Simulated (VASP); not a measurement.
Data:

```yaml
crystal:
  lattice:
    - [0.00000, 3.08421, 3.08421]
    - [3.08421, 0.00000, 3.08421]
    - [3.08421, 3.08421, 0.00000]
  atoms:
    - { symbol: Al, position: [0.00000, 0.00000, 0.00000] }
    - { symbol: Sb, position: [0.25000, 0.25000, 0.25000] }
```

Computed with PBEsol GGA, VASP's PBE PAW potentials (set 64) (plane waves; VASP 6.6.1). Settings: 480 eV cut-off, 8×8×8 Γ-centred mesh, Gaussian smearing of 0.050 eV, potentials Al Sb.

Unless said otherwise, spin-orbit coupling is left out, though it shifts the bands of the heavy elements here.

Each row applies one change to this cell, which was relaxed at other settings and keeps the small stress of the first row; at a fixed cut-off the stress holds a Pulay part, so it need not integrate to ΔE exactly. Stress is in GPa, positive when the cell is compressed; gaps are those on the k-mesh, and 0.00 means metallic.

```tsv
change	ΔE (meV/atom)	σxx	σyy	σzz	largest shear component, with its sign (GPa)	largest force (eV/Å)	gap (eV)
none	0.0	0.01	0.01	0.01	0.00	0.000	1.14
atom 1 (Al) moved by 0.025 Å along x	1.2	0.01	0.03	0.03	0.52	0.198	1.07
atom 2 (Sb) moved by 0.100 Å along z	19.7	0.28	0.28	0.00	-2.08	0.786	0.79
biaxial strain of +2.0 % in the xy plane	8.4	-2.21	-2.21	-1.44	0.00	0.000	1.08
atom 1 (Al) moved by -0.150 Å along z	44.2	0.61	0.61	-0.02	-3.13	1.169	0.59
shear strain γ_xz = -1.0 % with the ions relaxed	0.3	0.01	0.01	0.01	0.37	0.000	1.08
shear strain γ_xy = +0.5 %	0.1	0.01	0.01	0.01	-0.28	0.038	1.13
shear strain γ_xz = +2.0 %	?	?	?	?	?	?	?
atom 2 (Sb) moved by 0.075 Å along z	?	?	?	?	?	?	?
```

Problem. Complete the blanks.

Solution. 
- shear strain γ_xz = +2.0 %, ΔE (meV/atom): 2.1
- shear strain γ_xz = +2.0 %, σxx: 0.04
- shear strain γ_xz = +2.0 %, σyy: 0.04
- shear strain γ_xz = +2.0 %, σzz: 0.04
- shear strain γ_xz = +2.0 %, largest shear component, with its sign (GPa): -1.13
- shear strain γ_xz = +2.0 %, largest force (eV/Å): 0.152
- shear strain γ_xz = +2.0 %, gap (eV): 1.08
- atom 2 (Sb) moved by 0.075 Å along z, ΔE (meV/atom): 11.1
- atom 2 (Sb) moved by 0.075 Å along z, σxx: 0.16
- atom 2 (Sb) moved by 0.075 Å along z, σyy: 0.16
- atom 2 (Sb) moved by 0.075 Å along z, σzz: 0.00
- atom 2 (Sb) moved by 0.075 Å along z, largest shear component, with its sign (GPa): -1.56
- atom 2 (Sb) moved by 0.075 Å along z, largest force (eV/Å): 0.592
- atom 2 (Sb) moved by 0.075 Å along z, gap (eV): 0.88

Failed runs are left out, and for metals the shear rows, which the mesh's noise covers.

The compound is AlSb in the zinc blende structure.
